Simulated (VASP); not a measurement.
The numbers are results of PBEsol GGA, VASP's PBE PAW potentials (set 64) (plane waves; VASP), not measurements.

The input files of a VASP run:

File POSCAR:
```
TlCl
1
    3.7676659106     0.0000000000     0.0000000000
    0.0000000000     3.7676659106     0.0000000000
    0.0000000000     0.0000000000     3.7676659106
Tl Cl
1 1
Direct
  0.0000000000   0.0000000000   0.0000000000
  0.5000000000   0.5000000000   0.5000000000
```

INCAR:
```
ALGO = Normal
CSHIFT = 0.1
EDIFF = 1E-7
ENCUT = 400
GGA = PS
ISMEAR = 0
LASPH = .TRUE.
LCHARG = .FALSE.
LMAXMIX = 4
LOPTICS = .TRUE.
LREAL = .FALSE.
LWAVE = .FALSE.
NBANDS = 42
NEDOS = 1001
NELM = 100
PREC = Accurate
SIGMA = 0.01
SYSTEM = TlCl
```

**KPOINTS**
```
kpoints
0
Gamma
 9 9 9
0 0 0
```

POTCAR, in this order: Tl_d Cl (PBE.64 set). Program: vasp_std.

### Question
What will the output report for the number of irreducible k-points (NKPTS), largest plane-wave count, number of space-group operations, FFT grid (NGX, NGY, NGZ)?

### Answer

- number of irreducible k-points (NKPTS) = 35
- largest plane-wave count = 983
- number of space-group operations = 48
- FFT grid (NGX, NGY, NGZ) = 28 × 28 × 28

The compound is TlCl in the CsCl type structure. It was relaxed first, which changed the volume by -6 %.
